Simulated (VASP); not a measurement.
Computed with PBE GGA, VASP's PBE PAW potentials (set 64) (plane waves; VASP).

A VASP calculation is set up with these files.

**INCAR**
```
SYSTEM = HfB2
PREC = Accurate; ENCUT = 600; LREAL = .FALSE.
LASPH = .TRUE.
EDIFF = 1E-7; NELM = 100; ALGO = Normal
LMAXMIX = 6
ISMEAR = 1; SIGMA = 0.1
GGA = PE
ISIF = 2
LWAVE = .FALSE.; LCHARG = .FALSE.
```

### POSCAR
```
HfB2
6.9827880
  0.2249381378  -0.3896043166  -0.0005623453
  0.2249381378   0.3896043166  -0.0005623453
 -0.0012499999   0.0000000000   0.4999999788
Hf B
1 2
Cartesian
  0.2249381378   0.3896043166  -0.0005623453
  0.2243131379   0.1298683653   0.2494376441
  0.2243131379  -0.1298683653   0.2494376441
```

KPOINTS:
```
Automatic
0
Gamma
  10 10 8
```

POTCAR, in this order: Hf_pv B (PBE.64 set). Program: vasp_std.

Output of the run:

**OUTCAR**
```
 ion  position               nearest neighbor table
   1  0.000  0.000  0.000-   3 2.51   2 2.51   3 2.51   2 2.51   2 2.52   3 2.52   2 2.52   3 2.52
                             3 2.52   3 2.52   2 2.52   2 2.52
   2  0.333  0.667  0.500-   3 1.81   3 1.81   3 1.81   1 2.51   1 2.51   1 2.52   1 2.52   1 2.52
                             1 2.52
   3  0.667  0.333  0.500-   2 1.81   2 1.81   2 1.81   1 2.51   1 2.51   1 2.52   1 2.52   1 2.52
                             1 2.52
  LATTYP: Found a base centered monoclinic cell.
 ALAT       =     3.1414004760
 B/A-ratio  =     1.7320455428
 C/A-ratio  =     1.1114166402
 COS(beta)  =    -0.0049999687
 Subroutine PRICEL returns:
 Original cell was already a primitive cell.
 Subroutine GETGRP returns: Found  4 space group operations
The static configuration has the point symmetry C_2h.
The dynamic configuration has the point symmetry C_2h.
 Subroutine INISYM returns: Found  4 space group operations
 Subroutine IBZKPT returns following result:
 Found    227 irreducible k-points:

 Following reciprocal coordinates:
            Coordinates               Weight
  0.000000  0.000000  0.000000      1.000000
  0.100000  0.000000  0.000000      4.000000
  0.200000  0.000000  0.000000      4.000000
  0.300000 -0.000000  0.000000      4.000000
  0.400000  0.000000  0.000000      4.000000
  0.500000  0.000000  0.000000      2.000000
  0.100000  0.100000  0.000000      2.000000
  0.200000  0.100000 -0.000000      4.000000
  0.300000  0.100000  0.000000      4.000000
  0.400000  0.100000  0.000000      4.000000
  0.500000  0.100000  0.000000      4.000000
 -0.400000  0.100000  0.000000      4.000000
 -0.300000  0.100000 -0.000000      4.000000
 -0.200000  0.100000  0.000000      4.000000
 -0.100000  0.100000  0.000000      2.000000
  0.200000  0.200000  0.000000      2.000000
  0.300000  0.200000  0.000000      4.000000
  0.400000  0.200000  0.000000      4.000000
  0.500000  0.200000 -0.000000      4.000000
 -0.400000  0.200000  0.000000      4.000000
 -0.300000  0.200000 -0.000000      4.000000
 -0.200000  0.200000  0.000000      2.000000
  0.300000  0.300000  0.000000      2.000000
  0.400000  0.300000  0.000000      4.000000
  0.500000  0.300000  0.000000      4.000000
 -0.400000  0.300000 -0.000000      4.000000
 -0.300000  0.300000  0.000000      2.000000
  0.400000  0.400000  0.000000      2.000000
  0.500000  0.400000  0.000000      4.000000
 -0.400000  0.400000  0.000000      2.000000
  0.500000  0.500000  0.000000      1.000000
  0.000000  0.000000  0.125000      2.000000
  0.100000  0.000000  0.125000      4.000000
  0.200000 -0.000000  0.125000      4.000000
  0.300000 -0.000000  0.125000      4.000000
  0.400000 -0.000000  0.125000      4.000000
  0.500000  0.000000  0.125000      4.000000
 -0.400000 -0.000000  0.125000      4.000000
 -0.300000  0.000000  0.125000      4.000000
 -0.200000 -0.000000  0.125000      4.000000
   k-points           NKPTS =    227   k-points in BZ     NKDIM =    227   number of bands    NBANDS=     12
   number of dos      NEDOS =    301   number of ions     NIONS =      3
   total plane-waves  NPLWV =  21952
   dimension x,y,z NGX =    28 NGY =   28 NGZ =   28
   dimension x,y,z NGXF=    56 NGYF=   56 NGZF=   56
   ions per type =               1   2
   PREC   = accura    normal or accurate (medium, high low for compatibility)
   ISTART =      0    job   : 0-new  1-cont  2-samecut
   ICHARG =      2    charge: 1-file 2-atom 10-const
   ISPIN  =      1    spin polarized calculation?
   LNONCOLLINEAR =      F non collinear calculations
   LSORBIT =      F    spin-orbit coupling
...
```

File OSZICAR:
```
       N       E                     dE             d eps       ncg     rms          rms(c)
DAV:   1     0.330327294558E+02    0.33033E+02   -0.91511E+03  5448   0.142E+03
DAV:   2    -0.268791041427E+02   -0.59912E+02   -0.56246E+02  6652   0.257E+02
DAV:   3    -0.287634482011E+02   -0.18843E+01   -0.18584E+01  7168   0.342E+01
DAV:   4    -0.287790444847E+02   -0.15596E-01   -0.15574E-01  6700   0.335E+00
DAV:   5    -0.287792004352E+02   -0.15595E-03   -0.15593E-03  7064   0.277E-01    0.521E+01
DAV:   6    -0.265103787537E+02    0.22688E+01   -0.52924E+00  6612   0.151E+01    0.382E+01
DAV:   7    -0.264670529369E+02    0.43326E-01   -0.16182E+00  6872   0.879E+00    0.118E+01
DAV:   8    -0.264042440302E+02    0.62809E-01   -0.44661E-01  6544   0.471E+00    0.178E+00
DAV:   9    -0.263998321530E+02    0.44119E-02   -0.31238E-02  6428   0.138E+00    0.246E-01
DAV:  10    -0.263998006760E+02    0.31477E-04   -0.88165E-04  6700   0.253E-01    0.356E-01
DAV:  11    -0.263998010816E+02   -0.40567E-06   -0.10878E-04  6568   0.834E-02    0.181E-01
DAV:  12    -0.263997966993E+02    0.43823E-05   -0.10738E-05  6728   0.291E-02    0.218E-02
DAV:  13    -0.263997968928E+02   -0.19347E-06   -0.44931E-07  6636   0.669E-03    0.394E-03
DAV:  14    -0.263997969037E+02   -0.10924E-07   -0.76009E-09  3920   0.793E-04
   1 F= -.26399797E+02 E0= -.26399625E+02  d E =-.516402E-03
```

OUTCAR:
```
------------------------ aborting loop because EDIFF is reached ----------------------------------------
  FORCE on cell =-STRESS in cart. coord.  units (eV):
  Direction    XX          YY          ZZ          XY          YZ          ZX
  --------------------------------------------------------------------------------------
  Total        0.0022462      0.0006571     -0.0085589      0.0000000      0.0000000      0.2472788
  in kB        0.1206103      0.0352822     -0.4595741      0.0000000      0.0000000     13.2778217
  external PRESSURE =      -0.1012272 kB  Pullay stress =       0.0000000 kB
  volume of cell :       29.84
      direct lattice vectors                 reciprocal lattice vectors
     1.570695330 -2.720524346 -0.003926738     0.318332343 -0.183788100  0.000795831
     1.570695330  2.720524346 -0.003926738     0.318332343  0.183788100  0.000795831
    -0.008728485  0.000000000  3.491393852     0.000716051  0.000000000  0.286420350
 POSITION                                       TOTAL-FORCE (eV/Angst)
 -----------------------------------------------------------------------------------
      0.00000      0.00000      0.00000        -0.000000      0.000000      0.000000
      1.56633      0.90684      1.74177         0.000000      0.000186     -0.000000
      1.56633     -0.90684      1.74177        -0.000000     -0.000186      0.000000
 -----------------------------------------------------------------------------------
    total drift:                                0.000000      0.000000      0.000000
  FREE ENERGIE OF THE ION-ELECTRON SYSTEM (eV)
  ---------------------------------------------------
  free  energy   TOTEN  =       -26.3997969037 eV

  energy  without entropy=      -26.3992805022  energy(sigma->0) =      -26.39962477
```
(Selected blocks of OUTCAR.)

The compound is HfB2 in the AlB2 type structure. This cell was strained or had an atom moved on purpose.
